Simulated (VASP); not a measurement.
# Dipole of a molecule for 8 assorted molecules

PBE, VASP 6.6.1. Vacuum between images (Å): 15; Starting geometry: molecule relaxed first with the same functional; k mesh: 1 × 1 × 1. Cutoff, mesh and other numerical settings are chosen for each system.

| System | SMILES | Dipole moment (D) | HOMO under the vacuum level (eV) | HOMO-LUMO gap (eV) |
|---|---|---|---|---|
| GeH₄ | [GeH4] | 0.00 | 8.33 | 7.53 |
| N₂ | N#N | 0.00 | 10.22 | 8.07 |
| C₂H₂S | C#CS | 0.73 | 5.86 | 4.38 |
| SiCl₄ | Cl[Si](Cl)(Cl)Cl | 0.00 | 8.15 | 6.18 |
| SiH₂Cl₂ | Cl[SiH2]Cl | 1.10 | 7.77 | 6.53 |
| SiH₃Cl | [SiH3]Cl | 1.21 | 7.69 | 6.44 |
| GeSe | [Ge-]#[Se+] | 1.75 | 6.53 | 3.33 |
| SiH₃I | [SiH3]I | 1.05 | 6.62 | 4.82 |

Over these 8 rows, HOMO-LUMO gap rises as HOMO under the vacuum level rises (rank correlation 0.90).

## Input for N₂

INCAR:
```
SYSTEM = N
ALGO = Normal
DIPOL = 0.5 0.5 0.5
EDIFF = 1E-7
ENCUT = 725
GGA = PE
IDIPOL = 4
ISMEAR = 0
ISYM = 0
LASPH = .True.
LCHARG = .False.
LDIPOL = .True.
LREAL = .False.
LVHAR = .True.
LWAVE = .False.
NELM = 120
PREC = Accurate
SIGMA = 0.01
```

KPOINTS:
```
Automatic mesh
0
Gamma
  1 1 1
  0 0 0
```

POSCAR:
```
N
1.0
   15.9500000000      0.0000000000      0.0000000000
    0.0000000000     15.9500000000      0.0000000000
    0.0000000000      0.0000000000     15.9500000000
N
2
Direct
    0.5298032772      0.4903769052      0.5153536625
    0.4701967228      0.5096230948      0.4846463375
```

Commands:
```
cat potpaw_PBE.64/N/POTCAR > POTCAR
mpirun -np 4 vasp_gam > vasp.out
```

Cost: 8 timed runs behind this (inputs of 2 to 5 atoms) took 97 s to 7.9 min of wall time each (median 2.4 min), on 4 MPI ranks of various AMD EPYC and Intel Xeon processors. The hosts were shared with other jobs.
